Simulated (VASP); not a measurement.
SiGe (relaxed from the wurtzite structure, space group P6_3mc) is relaxed at rising pressure, each step from the one before. Symmetry mostly holds the structure type, and other phases were not tried. The runs at 30 and 45 GPa use a denser mesh and another smearing than those at lower pressure, which can leave a small step in the series.

```cif
data_Ge2Si2
_chemical_formula_sum 'Si2 Ge2'
_space_group_name_H-M_alt 'P 1'
_space_group_IT_number 1
_cell_length_a 3.90287
_cell_length_b 3.90287
_cell_length_c 6.44020
_cell_angle_alpha 90.000
_cell_angle_beta 90.000
_cell_angle_gamma 120.000
loop_
_space_group_symop_operation_xyz
  'x, y, z'
loop_
_atom_site_label
_atom_site_type_symbol
_atom_site_fract_x
_atom_site_fract_y
_atom_site_fract_z
_atom_site_occupancy
Si1 Si 0.33333 0.66667 0.00037 1
Si2 Si 0.66667 0.33333 0.50037 1
Ge1 Ge 0.33333 0.66667 0.37463 1
Ge2 Ge 0.66667 0.33333 0.87463 1
```

Calculation: PBEsol GGA, VASP's PBE PAW potentials (set 64) (plane waves; VASP). Numerical set-up: 500 eV cut-off, 7×7×4 Γ-centred mesh, Gaussian smearing of 0.050 eV up to 20 GPa (at 30 and 45 GPa a 10×10×5 mesh and first-order Methfessel–Paxton smearing of 0.1 eV), potentials Si Ge_d.

| P (GPa) | V (Å³/atom) | H − H(0) (eV/atom) | space group | k-mesh |
|---|---|---|---|---|
| 0 | 21.24 | 0.000 | P6_3mc | 7×7×4 |
| 5 | 20.10 | 0.644 | P6_3mc | 7×7×4 |
| 10 | 19.23 | 1.257 | P6_3mc | 7×7×4 |
| 20 | 17.90 | 2.414 | P6_3mc | 7×7×4 |
| 30 | 16.92 | 3.496 | P6_3mc | 10×10×5 |
| 45 | 15.79 | 5.025 | P6_3mc | 10×10×5 |

Pressures at which the relaxation failed are left out.

The structure was generated: SiGe was put into the wurtzite type (P6_3mc), which need not be its known phase.
